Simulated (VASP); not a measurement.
# CoPd4 in VASP: single point with LDA

Aim: the single point of CoPd4 with LDA.

Program: VASP 6.6.1. These are calculated values, not measurements. Logs are shortened: lines on timing, memory, paths and dates and some standing lists are left out, and cuts for length are marked.

### 1 The cell of the first run

The cell holds a slab with vacuum, 5 atoms: a = 2.753 Å, b = 2.753 Å, c = 22.834 Å, α = 90.00°, β = 90.00°, γ = 120.00°.

### 2 Single point, LDA, collinear spin, ferromagnetic start

Input file INCAR:

```
PREC = Accurate
ENCUT = 520
EDIFF = 1E-7
ISMEAR = -1
SIGMA = 0.1
LREAL = F
LASPH = T
NELM = 150
ALGO = Normal
ISIF = 2
LWAVE = F
LCHARG = F
ISPIN = 2
MAGMOM = 0 0 0 0 2.1
LORBIT = 11
LMAXMIX = 4
NBANDS = 36
```

Input file KPOINTS:

```
regular mesh
0
Gamma
  16 16 1
```

Input file POSCAR:

```
CoPd4
1.0
    2.7527669100     -0.0000002900      0.0000000000
   -1.3763832100      2.3839662200      0.0000000000
    0.0000000000      0.0000000000     22.8338020000
Pd Co
4 1
Direct
    0.0000000000      0.0000000000      0.3081453000
    0.6666666700      0.3333333300      0.4060746300
    0.3333333300      0.6666666700      0.5038880300
    0.0000000000      0.0000000000      0.6030932500
    0.3333333300      0.6666666700      0.6890917900
```

Potentials or basis: VASP PAW LDA potentials, release 64 (Pd, Co).

Run with:

```
$ cat potpaw_LDA.64/Pd/POTCAR potpaw_LDA.64/Co/POTCAR > POTCAR
$ mpirun -np 1 vasp_std > vasp.out
```

OUTCAR:

```text
PREC = Accurate
   ENCUT = 520
   EDIFF = 1E-7
   ISMEAR = -1
   LREAL = F
   LASPH = T
   NELM = 150
   ISIF = 2
   ISPIN = 2
   LORBIT = 11

 ion  position               nearest neighbor table
   1  0.000  0.000  0.308-   2 2.74   2 2.74   2 2.74
   2  0.667  0.333  0.406-   3 2.74   3 2.74   3 2.74   1 2.74   1 2.74   1 2.74
   3  0.333  0.667  0.504-   2 2.74   2 2.74   2 2.74   4 2.77   4 2.77   4 2.77
   4  0.000  0.000  0.603-   5 2.53   5 2.53   5 2.53   3 2.77   3 2.77   3 2.77
   5  0.333  0.667  0.689-   4 2.53   4 2.53   4 2.53

  LATTYP: Found a hexagonal cell.
 ALAT       =     2.7527669100
 C/A-ratio  =     8.2948548666

  Lattice vectors:

 A1 = (   2.7527669100,  -0.0000002900,   0.0000000000)
 A2 = (  -1.3763832100,   2.3839662200,   0.0000000000)
 A3 = (   0.0000000000,   0.0000000000,  22.8338020000)

Analysis of symmetry for initial positions (statically):
=====================================================================
 Subroutine PRICEL returns:
 Original cell was already a primitive cell.

 Routine SETGRP: Setting up the symmetry group for a
 hexagonal supercell.

 Subroutine GETGRP returns: Found  6 space group operations
 (whereof  6 operations were pure point group operations)
 out of a pool of 24 trial point group operations.

The static configuration has the point symmetry C_3v.

Analysis of symmetry for dynamics (positions and initial velocities):
=====================================================================
 Subroutine PRICEL returns:
 Original cell was already a primitive cell.

 Routine SETGRP: Setting up the symmetry group for a
 hexagonal supercell.

 Subroutine GETGRP returns: Found  6 space group operations
 (whereof  6 operations were pure point group operations)
 out of a pool of 24 trial point group operations.

The dynamic configuration has the point symmetry C_3v.

Analysis of structural, dynamic, and magnetic symmetry:
=====================================================================
 Subroutine PRICEL returns:
 Original cell was already a primitive cell.

 Routine SETGRP: Setting up the symmetry group for a
 hexagonal supercell.

 Subroutine GETGRP returns: Found  6 space group operations
 (whereof  6 operations were pure point group operations)
 out of a pool of 24 trial point group operations.

The overall configuration has the point symmetry C_3v.

 Subroutine INISYM returns: Found  6 space group operations
 (whereof  6 operations are pure point group operations),
 and found     1 'primitive' translations

----------------------------------------------------------------------------------------

                                     Primitive cell

  volume of cell :     149.8469

  direct lattice vectors                    reciprocal lattice vectors
     2.752766910 -0.000000290  0.000000000     0.363270881  0.209734491  0.000000000
    -1.376383210  2.383966220  0.000000000     0.000000044  0.419469056  0.000000000
     0.000000000  0.000000000 22.833802000     0.000000000  0.000000000  0.043794722

  length of vectors
     2.752766910  2.752766913 22.833802000     0.419469057  0.419469056  0.043794722

  position of ions in fractional coordinates (direct lattice)
     0.000000000  0.000000000  0.308145300
     0.666666670  0.333333330  0.406074630
     0.333333330  0.666666670  0.503888030
     0.000000000  0.000000000  0.603093250
     0.333333330  0.666666670  0.689091790

  ion indices of the primitive-cell ions
   primitive index   ion index
                 1           1
                 2           2
                 3           3
                 4           4
                 5           5

----------------------------------------------------------------------------------------

 KPOINTS: regular mesh

Automatic generation of k-mesh.
 Grid dimensions read from file:
 generate k-points for:   16   16    1

 Generating k-lattice:

  Cartesian coordinates                     Fractional coordinates (reciprocal lattice)
     0.022704430  0.013108406  0.000000000     0.062500000  0.000000000  0.000000000
     0.000000003  0.026216816  0.000000000     0.000000000  0.062500000  0.000000000
     0.000000000  0.000000000  0.043794722     0.000000000  0.000000000  1.000000000

  Length of vectors
     0.026216816  0.026216816  0.043794722

  Shift w.r.t. Gamma in fractional coordinates (k-lattice)
     0.000000000  0.000000000  0.000000000

 Subroutine IBZKPT returns following result:
 ===========================================

 Found     30 irreducible k-points:

 Following reciprocal coordinates:
            Coordinates               Weight
  0.000000  0.000000  0.000000      1.000000
  0.062500  0.000000  0.000000      6.000000
  0.125000  0.000000  0.000000      6.000000
  0.187500  0.000000  0.000000      6.000000
  0.250000  0.000000  0.000000      6.000000
  0.312500  0.000000  0.000000      6.000000
[... 16 lines left out ...]
  0.187500  0.187500  0.000000      6.000000
  0.250000  0.187500  0.000000     12.000000
 [... further k-points ...]
   k-points           NKPTS =     30   k-points in BZ     NKDIM =     30   number of bands    NBANDS=     36
   number of dos      NEDOS =    301   number of ions     NIONS =      5
   total plane-waves  NPLWV =  72000
   dimension x,y,z NGX =    20 NGY =   20 NGZ =  180
   dimension x,y,z NGXF=    40 NGYF=   40 NGZF=  360
   ions per type =               4   1
   NGX,Y,Z   is equivalent  to a cutoff of  12.08, 12.08, 13.11 a.u.
   NGXF,Y,Z  is equivalent  to a cutoff of  24.16, 24.16, 26.21 a.u.
 SYSTEM =  unknown system
   PREC   = accura    normal or accurate (medium, high low for compatibility)
   ISTART =      0    job   : 0-new  1-cont  2-samecut
   ICHARG =      2    charge: 1-file 2-atom 10-const
   ISPIN  =      2    spin polarized calculation?
   LNONCOLLINEAR =      F non collinear calculations
   LSORBIT =      F    spin-orbit coupling
   LASPH  =      T    aspherical Exc in radial PAW
   ENCUT  =  520.0 eV  38.22 Ry    6.18 a.u.   5.12  5.12 42.46*2*pi/ulx,y,z
   NELM   =    150;   NELMIN=  2; NELMDL= -5     # of ELM steps
   EDIFF  = 0.1E-06   stopping-criterion for ELM
   LREAL  =      F    real-space projection
   EDIFFG = 0.1E-05   stopping-criterion for IOM
   NSW    =      0    number of steps for IOM
   IBRION =     -1    ionic relax: 0-MD 1-quasi-New 2-CG
   NFREE  =      0    steps in history (QN), initial steepest desc. (CG)
   ISIF   =      2    stress and relaxation
   ISYM   =      2    0-nonsym 1-usesym 2-fastsym
   POTIM  = 0.5000    time-step for ionic-motion
   TEBEG  =    0.0;   TEEND  =   0.0 temperature during run
   PSTRESS=    0.0 pullay stress
   NELECT =      49.0000    total number of electrons
   NUPDOWN=      -1.0000    fix difference up-down
   EMIN   =  10.00;   EMAX   =-10.00  energy-range for DOS
   EFERMI =   0.00;   METHOD = LEGACY
   ISMEAR =    -1;   SIGMA  =   0.10  broadening in eV -4-tet -1-fermi 0-gaus
   EFERMI_NEDOS =   21; number of points for ismear=-14 and -15
   IALGO  =     38    algorithm
   IMIX   =      4    mixing-type and parameters
     AMIX     =   0.40;   BMIX     =  1.00
     AMIX_MAG =   1.60;   BMIX_MAG =  1.00
  volume/ion in A,a.u.               =      29.97       202.24
  Fermi-wavevector in a.u.,A,eV,Ry     =   1.127866  2.131358 17.307731  1.272082
  Thomas-Fermi vector in A             =   2.264554
   LORBIT       =     11    0 simple, 1 ext, 2 COOP (PROOUT), +10 PAW based schemes
   GGA     = CA    functional components
   LHFCALC =     F    Hartree Fock is set to
   AEXX    =    0.0000 exact exchange contribution
   IVDW    =     0    specifies the selected vdW correction
   LEPSILON=     F    determine dielectric tensor
   LRPA    =     F    only Hartree local field effects (RPA)
 spin polarized calculation
  energy-cutoff  :      520.00
  volume of cell :      149.85
 maximum number of plane-waves:      4059
   NGX = 11   NGY = 11   NGZ = 85

 number of electron      48.9999992 magnetization       2.4278911

 Free energy of the ion-electron system (eV)
  ---------------------------------------------------
  ext. energy  EPLUGINS =         0.00000000
  ---------------------------------------------------
  free energy    TOTEN  =       -31.89604821 eV

  energy without entropy =      -31.61076488  energy(sigma->0) =      -31.75340655

 E-fermi :   1.7578     XC(G=0):  -7.1996

 val. band max:        1.7547204093   @ k =   0.4375   0.0625   0.0000
 cond. band min:       1.7592269732   @ k =   0.1875   0.0625   0.0000
 fundamental gap:      0.0045065639
 Fermi energy:         1.7578213579

 spin component 1

 k-point     1 :       0.0000    0.0000    0.0000
  band No.  band energies     occupation
      1      -5.5166      1.00000
      2      -4.6702      1.00000
      3      -3.7657      1.00000
      4      -3.5422      1.00000
      5      -3.3409      1.00000
      6      -1.5051      1.00000
[... 28 lines left out ...]
     35      10.0666      0.00000
     36      10.6110      0.00000

 k-point     2 :       0.0625    0.0000    0.0000
  band No.  band energies     occupation
      1      -5.3945      1.00000
      2      -4.5536      1.00000
      3      -3.6648      1.00000
      4      -3.4519      1.00000
      5      -3.2361      1.00000
      6      -1.5790      1.00000
[... 28 lines left out ...]
     35      10.1654      0.00000
     36      10.6625      0.00000
[... 817 lines left out ...]
     35      12.3786      0.00000
     36      12.4558      0.00000

 k-point    24 :       0.2500    0.1875    0.0000
  band No.  band energies     occupation
      1      -3.1056      1.00000
      2      -2.9828      1.00000
      3      -2.7692      1.00000
      4      -2.6086      1.00000
      5      -2.4520      1.00000
      6      -2.2535      1.00000
[... 28 lines left out ...]
     35      11.4802      0.00000
     36      11.7816      0.00000

 [... further k-points ...]

 spin component 2

 k-point     1 :       0.0000    0.0000    0.0000
  band No.  band energies     occupation
      1      -5.4463      1.00000
      2      -4.6202      1.00000
      3      -3.7075      1.00000
      4      -3.3545      1.00000
      5      -3.2245      1.00000
      6      -1.2538      1.00000
[... 28 lines left out ...]
     35      10.1101      0.00000
     36      10.6807      0.00000

 k-point     2 :       0.0625    0.0000    0.0000
  band No.  band energies     occupation
      1      -5.3231      1.00000
      2      -4.5030      1.00000
      3      -3.6015      1.00000
      4      -3.2508      1.00000
      5      -3.1395      1.00000
      6      -1.3352      1.00000
[... 28 lines left out ...]
     35      10.2084      0.00000
     36      10.7313      0.00000
[... 817 lines left out ...]
     35      12.5953      0.00000
     36      12.6690      0.00000

 k-point    24 :       0.2500    0.1875    0.0000
  band No.  band energies     occupation
      1      -2.9151      1.00000
      2      -2.8431      1.00000
      3      -2.6308      1.00000
      4      -2.4766      1.00000
      5      -2.3597      1.00000
      6      -2.1375      1.00000
[... 28 lines left out ...]
     35      11.5628      0.00000
     36      11.9901      0.00000

 [... further k-points ...]

------------------------ aborting loop because EDIFF is reached ----------------------------------------

  FORCE on cell =-STRESS in cart. coord.  units (eV):
  Direction    XX          YY          ZZ          XY          YZ          ZX
  --------------------------------------------------------------------------------------
  -------------------------------------------------------------------------------------
  Total       -6.7621224     -6.7621224     -2.2286200      0.0000000      0.0000000      0.0000000
  in kB      -72.3012606    -72.3012606    -23.8286190      0.0000002      0.0000000      0.0000000
  external PRESSURE =     -56.1437134 kB  Pullay stress =       0.0000000 kB

 VOLUME and BASIS-vectors are now :
 -----------------------------------------------------------------------------
  energy-cutoff  :      520.00
  volume of cell :      149.85
      direct lattice vectors                 reciprocal lattice vectors
     2.752766910 -0.000000290  0.000000000     0.363270881  0.209734491  0.000000000
    -1.376383210  2.383966220  0.000000000     0.000000044  0.419469056  0.000000000
     0.000000000  0.000000000 22.833802000     0.000000000  0.000000000  0.043794722

 POSITION                                       TOTAL-FORCE (eV/Angst)
 -----------------------------------------------------------------------------------
      0.00000      0.00000      7.03613        -0.000000      0.000000      0.238105
      1.37638      0.79466      9.27223         0.000000      0.000000     -0.004528
      0.00000      1.58931     11.50568         0.000000      0.000000     -0.004501
      0.00000      0.00000     13.77091        -0.000000      0.000000      0.090425
      0.00000      1.58931     15.73459        -0.000000     -0.000000     -0.319501
 -----------------------------------------------------------------------------------
    total drift:                                0.000000     -0.000000      0.000415

  FREE ENERGIE OF THE ION-ELECTRON SYSTEM (eV)
  ---------------------------------------------------
  free  energy   TOTEN  =       -31.8960482133 eV

  energy  without entropy=      -31.6107648829  energy(sigma->0) =      -31.75340655

 total charge

# of ion       s       p       d       tot
------------------------------------------
    1        0.474   0.360   8.478   9.311
    2        0.486   0.487   8.463   9.436
    3        0.492   0.482   8.477   9.450
    4        0.519   0.538   8.480   9.537
    5        0.417   0.299   7.190   7.906
--------------------------------------------------
tot          2.387   2.165  41.088  45.641

 magnetization (x)

# of ion       s       p       d       tot
------------------------------------------
    1       -0.000  -0.000   0.012   0.012
    2       -0.000  -0.001   0.035   0.034
    3       -0.002  -0.003   0.118   0.112
    4       -0.008  -0.015   0.344   0.321
    5       -0.000  -0.013   1.968   1.955
--------------------------------------------------
tot         -0.011  -0.033   2.478   2.435
```

Run time: 12 min. Hardware: 1 thread of AMD EPYC 7R13 (Zen 3), shared host; peak memory 0.36 GiB.

Results:

- Free energy: -31.8960 eV
- Largest force: 0.320 eV/Å
- Net moment: 2.43 μB per cell
- Site moments: Pd +0.01, +0.03, +0.11, +0.32; Co +1.96 μB
- Valence electrons inside the program's atomic spheres: Pd 9.31, 9.44, 9.45, 9.54; Co 7.91

Forces on the atoms (eV/Å):
```
Pd   0.000  0.000  0.238
Pd   0.000  0.000 -0.005
Pd   0.000  0.000 -0.005
Pd   0.000  0.000  0.090
Co   0.000  0.000 -0.320
```

Caveat: there is no dipole correction, which matters where the two faces differ.
